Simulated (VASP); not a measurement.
Method: PBEsol GGA, VASP's PBE PAW potentials (set 64) (plane waves; VASP 6.6.1). For the alloy's cell: Run with 400 eV cut-off, 4×4×8 Γ-centred mesh, tetrahedra with Blöchl corrections, potentials Zn S Hg.

| end member | E (eV/atom) | V (Å³/atom) | gap (eV) |
|---|---|---|---|
| HgS (zinc blende) | -2.6392 | 25.52 | 0.00 |
| ZnS (zinc blende) | -3.7936 | 19.20 | 2.09 |

An ordered cell with a fraction 0.25 of the second end member relaxes to

```cif
data_Hg3S4Zn
_chemical_formula_sum 'Zn1 S4 Hg3'
_space_group_name_H-M_alt 'P 1'
_space_group_IT_number 1
_cell_length_a 8.14368
_cell_length_b 8.14368
_cell_length_c 4.05356
_cell_angle_alpha 60.148
_cell_angle_beta 60.148
_cell_angle_gamma 59.975
loop_
_space_group_symop_operation_xyz
  'x, y, z'
loop_
_atom_site_label
_atom_site_type_symbol
_atom_site_fract_x
_atom_site_fract_y
_atom_site_fract_z
_atom_site_occupancy
Zn1 Zn 0.00090 0.00090 0.99819 1
S1 S 0.11128 0.11128 0.27744 1
S2 S 0.11773 0.64787 0.23440 1
S3 S 0.64787 0.11773 0.23440 1
S4 S 0.62543 0.62543 0.24914 1
Hg1 Hg 0.00457 0.49516 0.00027 1
Hg2 Hg 0.49516 0.00457 0.00027 1
Hg3 Hg 0.49705 0.49705 0.00589 1
```

Unless said otherwise, spin-orbit coupling is left out, though it shifts the bands of the heavy elements here.

Estimate the mixing energy, the deviation from a linear volume and the gap.

Its energy is -2.9039 eV/atom, so the mixing energy is 24 meV/atom. The volume of 23.81 Å³/atom lies -0.5 % from the linear mean. The cell is without a gap at this level.
